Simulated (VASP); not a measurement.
Input for VASP

**KPOINTS**
```
Automatic mesh
0
Gamma
4 4 4
0 0 0
```

**POSCAR**
```
BN
1
    0.0000000000     3.4839454050     3.4839454050
    3.4839454050     0.0000000000     3.4839454050
    3.4839454050     3.4839454050     0.0000000000
B N
1 1
Direct
  0.0000000000   0.0000000000   0.0000000000
  0.2500000000   0.2500000000   0.2500000000
```

**INCAR**
```
SYSTEM = BN
PREC = Accurate
ENCUT = 520
EDIFF = 1E-6
NELM = 100
ALGO = Normal
LREAL = .FALSE.
LASPH = .TRUE.
ISMEAR = 0
SIGMA = 0.05
GGA = PE
LWAVE = .FALSE.
LCHARG = .FALSE.
ISIF = 2
```

POTCAR, in this order: B N (PBE.64 set). Program: vasp_std.

### Question
What happens when VASP runs on this input?

### Answer
There is a fault: the lattice was typed in bohr, and VASP reads ångström. The run ends without an error. Against the sound run, the energy per atom (σ→0) increases by 6.799 eV/atom; the pressure rises by 9.91 GPa; the band gap falls by 4.54 eV; the volume rises by 570 %.

File standard output:
```
 POSCAR found type information on POSCAR B N
 POSCAR found :  2 types and       2 ions
 Reading from existing POTCAR
 Reading from existing POTCAR
 LDA part: xc-table for (Slater+PW92), standard interpolation
 POSCAR, INCAR and KPOINTS ok, starting setup
 WAVECAR not read
 entering main loop
       N       E                     dE             d eps       ncg     rms          rms(c)
DAV:   1     0.236666812133E+02    0.23667E+02   -0.29406E+03   128   0.743E+02
DAV:   2    -0.347280546445E+01   -0.27139E+02   -0.27097E+02   248   0.950E+01
DAV:   3    -0.477027531820E+01   -0.12975E+01   -0.12116E+01   144   0.267E+01
DAV:   4    -0.478856917505E+01   -0.18294E-01   -0.18255E-01   128   0.331E+00
DAV:   5    -0.478890648240E+01   -0.33731E-03   -0.33730E-03   128   0.406E-01    0.502E+00
DAV:   6    -0.468642777418E+01    0.10248E+00   -0.24456E+01   160   0.142E+01    0.784E+00
DAV:   7    -0.388200902583E+01    0.80442E+00   -0.14073E+01   152   0.104E+01    0.134E+00
DAV:   8    -0.388105319495E+01    0.95583E-03   -0.21505E+00   136   0.516E+00    0.158E+00
DAV:   9    -0.382305210721E+01    0.58001E-01   -0.67148E-01   168   0.209E+00    0.249E-01
DAV:  10    -0.382573794958E+01   -0.26858E-02   -0.45303E-02   136   0.716E-01    0.279E-01
DAV:  11    -0.382398800115E+01    0.17499E-02   -0.12344E-02   128   0.311E-01    0.407E-02
DAV:  12    -0.382398204973E+01    0.59514E-05   -0.52104E-04   152   0.109E-01    0.137E-02
DAV:  13    -0.382398209806E+01   -0.48334E-07   -0.21893E-05   128   0.287E-02    0.348E-03
DAV:  14    -0.382398296441E+01   -0.86634E-06   -0.10005E-06   104   0.829E-03
   1 F= -.38239830E+01 E0= -.38192521E+01  d E =-.946166E-02
```

**OUTCAR**
```
------------------------ aborting loop because EDIFF is reached ----------------------------------------
  FORCE on cell =-STRESS in cart. coord.  units (eV):
  Direction    XX          YY          ZZ          XY          YZ          ZX
  --------------------------------------------------------------------------------------
  Total       -3.8811550     -3.8811550     -3.8811550     -0.0000000      0.0000000     -0.0000000
  in kB      -73.5237337    -73.5237337    -73.5237337     -0.0000000      0.0000000     -0.0000000
  external PRESSURE =     -73.5237337 kB  Pullay stress =       0.0000000 kB
  volume of cell :       84.58
      direct lattice vectors                 reciprocal lattice vectors
     0.000000000  3.483945405  3.483945405    -0.143515452  0.143515452  0.143515452
     3.483945405  0.000000000  3.483945405     0.143515452 -0.143515452  0.143515452
     3.483945405  3.483945405  0.000000000     0.143515452  0.143515452 -0.143515452
  FREE ENERGIE OF THE ION-ELECTRON SYSTEM (eV)
  ---------------------------------------------------
  free  energy   TOTEN  =        -3.8239829644 eV

  energy  without entropy=       -3.8145213008  energy(sigma->0) =       -3.81925213
```
(Selected blocks of OUTCAR.)

To mend it, correct POSCAR, correct KPOINTS.
**POSCAR**
```
BN
1
    0.0000000000     1.8436500000     1.8436500000
    1.8436500000     0.0000000000     1.8436500000
    1.8436500000     1.8436500000     0.0000000000
B N
1 1
Direct
  0.0000000000   0.0000000000   0.0000000000
  0.2500000000   0.2500000000   0.2500000000
```
File KPOINTS:
```
Automatic mesh
0
Gamma
9 9 9
0 0 0
```
The mended run (PBE GGA, plane waves, VASP's PBE PAW potentials (set 64)) converges, and its OSZICAR ends with
```
   1 F= -.17417216E+02 E0= -.17417216E+02  d E =-.732767E-21
```

The compound is BN in the zinc blende structure. The cell was not relaxed at this level: the mended run is itself under tension, at a pressure of −17.3 GPa, which is why the pressure rises in the far larger cell. Both runs are without spin polarization, so the energy and the metallic state of the expanded cell, whose atoms are far apart and may carry moments, are those of a non-magnetic state.
